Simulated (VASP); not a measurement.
Method: PBEsol GGA, VASP's PBE PAW potentials (set 64) (plane waves; VASP).

The input files of a VASP run:

**INCAR**
```
SYSTEM = Te
PREC = Accurate
ENCUT = 500
EDIFF = 1E-6
NELM = 100
ALGO = Normal
LREAL = .FALSE.
LASPH = .TRUE.
ISMEAR = 1
SIGMA = 0.1
GGA = PS
LMAXMIX = 4
LWAVE = .FALSE.
LCHARG = .FALSE.
IBRION = 2
ISIF = 3
NSW = 40
EDIFFG = -0.02
PSTRESS = 300
SYMPREC = 1E-4
```

**KPOINTS**
```
Automatic
0
G
 10 10 5
```

POSCAR:
```
Te
1.0
  1.7479798479  -3.0275216523  -0.0000416226
  1.7479798479   3.0275216523   0.0000416226
  0.0000000000   0.0000899905   6.5635208989
Te
3
Cartesian
  2.3313903886  -2.0169876615   4.3756535713
  2.3291386144   0.0000000000  -0.0000000000
  2.3313903886   2.0170776520   2.1878673276
```

POTCAR, in this order: Te (PBE.64 set). Program: vasp_std.

What VASP printed:

### OUTCAR
```
 ion  position               nearest neighbor table
   1  1.000  0.334  0.667-   2 2.98   3 2.98   3 2.98   2 2.98   2 2.98   3 2.98
   2  0.666  0.666  0.000-   3 2.98   1 2.98   1 2.98   3 2.98   3 2.98   1 2.98
   3  0.334  1.000  0.333-   2 2.98   1 2.98   1 2.98   2 2.98   2 2.98   1 2.98
  LATTYP: Found a hexagonal cell.
 ALAT       =     3.4959005858
 C/A-ratio  =     1.8774907176
 Subroutine PRICEL returns:
 Original cell was already a primitive cell.
 Subroutine GETGRP returns: Found  6 space group operations
The static configuration has the point symmetry C_2 .
 The point group associated with its full space group is D_3 .
The dynamic configuration has the point symmetry C_2 .
 Subroutine INISYM returns: Found  6 space group operations
 Subroutine IBZKPT returns following result:
 Found     58 irreducible k-points:

 Following reciprocal coordinates:
            Coordinates               Weight
  0.000000  0.000000  0.000000      1.000000
  0.100000 -0.000000 -0.000000      6.000000
  0.200000 -0.000000 -0.000000      6.000000
  0.300000  0.000000  0.000000      6.000000
  0.400000 -0.000000  0.000000      6.000000
  0.500000  0.000000  0.000000      3.000000
...
```

File OSZICAR:
```
...
DAV:   2    -0.767988288574E+01    0.88564E-01   -0.28108E-01  1603   0.346E+00    0.124E+00
DAV:   3    -0.764561806020E+01    0.34265E-01   -0.29856E-02  1728   0.106E+00    0.498E-01
DAV:   4    -0.763489941562E+01    0.10719E-01   -0.22980E-02  1658   0.869E-01    0.500E-01
DAV:   5    -0.763491113037E+01   -0.11715E-04   -0.12653E-03  1663   0.229E-01    0.100E-01
DAV:   6    -0.763491147522E+01   -0.34485E-06   -0.21117E-05  1758   0.364E-02    0.118E-01
DAV:   7    -0.763490857677E+01    0.28984E-05   -0.11619E-06  1147   0.882E-03    0.919E-03
DAV:   8    -0.763490836666E+01    0.21011E-06   -0.61824E-07   919   0.560E-03
  11 F= 0.34417565E+01 E0= 0.34419336E+01  d E =-.138414E+00
       N       E                     dE             d eps       ncg     rms          rms(c)
DAV:   1    -0.793683577213E+01   -0.30193E+00   -0.26697E+00  1789   0.960E+00    0.142E+00
DAV:   2    -0.790844889172E+01    0.28387E-01   -0.94642E-02  1598   0.203E+00    0.670E-01
DAV:   3    -0.789555460058E+01    0.12894E-01   -0.12203E-02  1708   0.678E-01    0.278E-01
DAV:   4    -0.789261123098E+01    0.29434E-02   -0.68637E-03  1688   0.477E-01    0.339E-01
DAV:   5    -0.789261260148E+01   -0.13705E-05   -0.37254E-04  1658   0.127E-01    0.343E-02
DAV:   6    -0.789261199181E+01    0.60967E-06   -0.89836E-06  1728   0.220E-02
  12 F= 0.33798523E+01 E0= 0.33799561E+01  d E =-.200319E+00
       N       E                     dE             d eps       ncg     rms          rms(c)
DAV:   1    -0.791350456062E+01   -0.20892E-01   -0.59906E-02  1763   0.146E+00    0.177E-01
DAV:   2    -0.791287803600E+01    0.62652E-03   -0.19248E-03  1628   0.296E-01    0.823E-02
DAV:   3    -0.791259488763E+01    0.28315E-03   -0.36460E-04  1703   0.115E-01    0.254E-02
DAV:   4    -0.791257711289E+01    0.17775E-04   -0.60648E-05  1786   0.478E-02    0.213E-02
DAV:   5    -0.791257690417E+01    0.20872E-06   -0.29226E-06  1492   0.110E-02
  13 F= 0.33729831E+01 E0= 0.33734185E+01  d E =-.686917E-02
       N       E                     dE             d eps       ncg     rms          rms(c)
DAV:   1    -0.796516392043E+01   -0.52587E-01   -0.47621E-01  1748   0.409E+00    0.475E-01
DAV:   2    -0.795997837806E+01    0.51855E-02   -0.15427E-02  1608   0.834E-01    0.226E-01
DAV:   3    -0.795758849999E+01    0.23899E-02   -0.39113E-03  1718   0.370E-01    0.641E-02
DAV:   4    -0.795755193360E+01    0.36566E-04   -0.30952E-04  1723   0.112E-01    0.648E-02
DAV:   5    -0.795754894317E+01    0.29904E-05   -0.82363E-06  1698   0.203E-02    0.137E-02
DAV:   6    -0.795754892067E+01    0.22501E-07   -0.29246E-07   924   0.455E-03
  14 F= 0.33630294E+01 E0= 0.33630818E+01  d E =-.168229E-01
       N       E                     dE             d eps       ncg     rms          rms(c)
DAV:   1    -0.800338249879E+01   -0.45834E-01   -0.11195E-02  1661   0.584E-01    0.156E-01
DAV:   2    -0.800315606289E+01    0.22644E-03   -0.32626E-04  1678   0.128E-01    0.621E-02
DAV:   3    -0.800306070624E+01    0.95357E-04   -0.77890E-05  1668   0.497E-02    0.418E-02
DAV:   4    -0.800303523633E+01    0.25470E-04   -0.30891E-05  1743   0.294E-02    0.621E-02
DAV:   5    -0.800303409027E+01    0.11461E-05   -0.22689E-06  1345   0.875E-03    0.160E-03
DAV:   6    -0.800303399819E+01    0.92080E-07   -0.10879E-07   864   0.241E-03
  15 F= 0.33558880E+01 E0= 0.33560457E+01  d E =-.714132E-02
       N       E                     dE             d eps       ncg     rms          rms(c)
DAV:   1    -0.813720542137E+01   -0.13417E+00   -0.10038E-01  1661   0.174E+00    0.459E-01
DAV:   2    -0.813518075214E+01    0.20247E-02   -0.29405E-03  1648   0.383E-01    0.186E-01
DAV:   3    -0.813434411290E+01    0.83664E-03   -0.69767E-04  1638   0.148E-01    0.125E-01
DAV:   4    -0.813412204999E+01    0.22206E-03   -0.28869E-04  1728   0.896E-02    0.188E-01
DAV:   5    -0.813411081488E+01    0.11235E-04   -0.20198E-05  1675   0.260E-02    0.368E-03
DAV:   6    -0.813411041334E+01    0.40154E-06   -0.64975E-07   874   0.607E-03
  16 F= 0.33403017E+01 E0= 0.33408039E+01  d E =-.227277E-01
       N       E                     dE             d eps       ncg     rms          rms(c)
DAV:   1    -0.838622000296E+01   -0.25211E+00   -0.39881E-01  1628   0.345E+00    0.889E-01
DAV:   2    -0.837815425813E+01    0.80657E-02   -0.11752E-02  1648   0.763E-01    0.373E-01
DAV:   3    -0.837488804609E+01    0.32662E-02   -0.27045E-03  1623   0.291E-01    0.239E-01
DAV:   4    -0.837396364360E+01    0.92440E-03   -0.12633E-03  1698   0.186E-01    0.378E-01
DAV:   5    -0.837392170764E+01    0.41936E-04   -0.77961E-05  1685   0.519E-02    0.161E-02
DAV:   6    -0.837392050741E+01    0.12002E-05   -0.30847E-06  1612   0.120E-02    0.736E-03
DAV:   7    -0.837392063126E+01   -0.12384E-06   -0.13436E-07   834   0.271E-03
  17 F= 0.33335410E+01 E0= 0.33343404E+01  d E =-.294884E-01
       N       E                     dE             d eps       ncg     rms          rms(c)
DAV:   1    -0.831077327779E+01    0.63147E-01   -0.31230E-02  1598   0.968E-01    0.242E-01
DAV:   2    -0.831014878216E+01    0.62450E-03   -0.90442E-04  1643   0.212E-01    0.101E-01
DAV:   3    -0.830989097463E+01    0.25781E-03   -0.23258E-04  1693   0.848E-02    0.693E-02
DAV:   4    -0.830983265658E+01    0.58318E-04   -0.80571E-05  1673   0.472E-02    0.103E-01
DAV:   5    -0.830982812712E+01    0.45295E-05   -0.66073E-06  1636   0.146E-02    0.365E-03
DAV:   6    -0.830982818657E+01   -0.59449E-07   -0.16947E-07   834   0.331E-03
  18 F= 0.33323125E+01 E0= 0.33331189E+01  d E =-.307168E-01
       N       E                     dE             d eps       ncg     rms          rms(c)
DAV:   1    -0.830334649569E+01    0.64816E-02   -0.30715E-04  1628   0.962E-02    0.257E-02
DAV:   2    -0.830334074111E+01    0.57546E-05   -0.87722E-06  1683   0.208E-02    0.974E-03
DAV:   3    -0.830333862260E+01    0.21185E-05   -0.21045E-06   954   0.830E-03    0.607E-03
DAV:   4    -0.830333829990E+01    0.32270E-06   -0.11786E-06   834   0.596E-03
  19 F= 0.33323191E+01 E0= 0.33331219E+01  d E =-.307103E-01
       N       E                     dE             d eps       ncg     rms          rms(c)
DAV:   1    -0.830469963541E+01   -0.13610E-02   -0.32066E-04  1773   0.105E-01    0.130E-02
DAV:   2    -0.830469613488E+01    0.35005E-05   -0.10181E-05  1628   0.213E-02    0.107E-02
DAV:   3    -0.830469440576E+01    0.17291E-05   -0.14677E-06   874   0.752E-03    0.403E-03
DAV:   4    -0.830469400628E+01    0.39948E-06   -0.59289E-07   829   0.479E-03
  20 F= 0.33322014E+01 E0= 0.33329883E+01  d E =-.117717E-03
       N       E                     dE             d eps       ncg     rms          rms(c)
DAV:   1    -0.830876066659E+01   -0.40663E-02   -0.28956E-03  1763   0.317E-01    0.397E-02
DAV:   2    -0.830872997839E+01    0.30688E-04   -0.90509E-05  1628   0.636E-02    0.180E-02
DAV:   3    -0.830871565944E+01    0.14319E-04   -0.16394E-05  1713   0.241E-02    0.603E-03
DAV:   4    -0.830871407042E+01    0.15890E-05   -0.31770E-06  1219   0.110E-02    0.542E-03
DAV:   5    -0.830871385993E+01    0.21048E-06   -0.26609E-07   829   0.379E-03
  21 F= 0.33318869E+01 E0= 0.33326056E+01  d E =-.432211E-03
       N       E                     dE             d eps       ncg     rms          rms(c)
DAV:   1    -0.831668906369E+01   -0.79750E-02   -0.11540E-02  1753   0.631E-01    0.793E-02
DAV:   2    -0.831656646769E+01    0.12260E-03   -0.36538E-04  1608   0.128E-01    0.356E-02
DAV:   3    -0.831651038071E+01    0.56087E-04   -0.68256E-05  1708   0.491E-02    0.120E-02
DAV:   4    -0.831650542080E+01    0.49599E-05   -0.12981E-05  1758   0.217E-02    0.122E-02
DAV:   5    -0.831650500459E+01    0.41621E-06   -0.65170E-07   869   0.536E-03
  22 F= 0.33314677E+01 E0= 0.33319796E+01  d E =-.851356E-03
```

### OUTCAR
```
------------------------ aborting loop because EDIFF is reached ----------------------------------------
  FORCE on cell =-STRESS in cart. coord.  units (eV):
  Direction    XX          YY          ZZ          XY          YZ          ZX
  --------------------------------------------------------------------------------------
  Total       11.6432219     11.6388046     11.6748636      0.0000000      0.0026322      0.0000000
  in kB      299.8776391    299.7638700    300.6925896      0.0000000      0.0677932      0.0000000
  external PRESSURE =       0.1113663 kB  Pullay stress =     300.0000000 kB
  volume of cell :       62.21
      direct lattice vectors                 reciprocal lattice vectors
     1.546610129 -2.678299112 -0.000333788     0.323287680 -0.186685648  0.000018895
     1.546610129  2.678299112  0.000333788     0.323287680  0.186685648 -0.000018895
    -0.000000000  0.000760002  7.508786483    -0.000000000 -0.000016597  0.133177314
 POSITION                                       TOTAL-FORCE (eV/Angst)
 -----------------------------------------------------------------------------------
      2.06138     -1.78635      5.00564         0.001205      0.002087      0.000000
      2.06367      0.00000      0.00000        -0.002411     -0.000000     -0.000000
      2.06138      1.78711      2.50315         0.001205     -0.002087     -0.000000
 -----------------------------------------------------------------------------------
    total drift:                               -0.000003     -0.000032      0.000015
  FREE ENERGIE OF THE ION-ELECTRON SYSTEM (eV)
  ---------------------------------------------------
  free  energy   TOTEN  =        -8.3165050046 eV

  energy  without entropy=       -8.3149692448  energy(sigma->0) =       -8.31599308
  enthalpy is  TOTEN    =         3.3314677230 eV   P V=       11.6479727276

 reached required accuracy - stopping structural energy minimisation
```
(Selected blocks of OUTCAR.)

File CONTCAR:
```
Te
   1.00000000000000
     1.5466101293443442   -2.6782991120383710   -0.0003337881542405
     1.5466101293443442    2.6782991120383710    0.0003337881542406
    -0.0000000000000002    0.0007600016559526    7.5087864829879081
  Te
     3
Direct
     0.9999999754208281    0.3328399102865440    0.6666667721827477
     0.6671601142926283    0.6671601142926283    0.0000000000000000
     0.3328399102865440    0.9999999754208281    0.3333332278172523
```

Energy and stress use the plane-wave basis of the starting cell.

The compound is Te in the trig structure. This run relaxes it under an external pressure of 30 GPa. Symmetry was kept, so distortions that lower it aren't found.
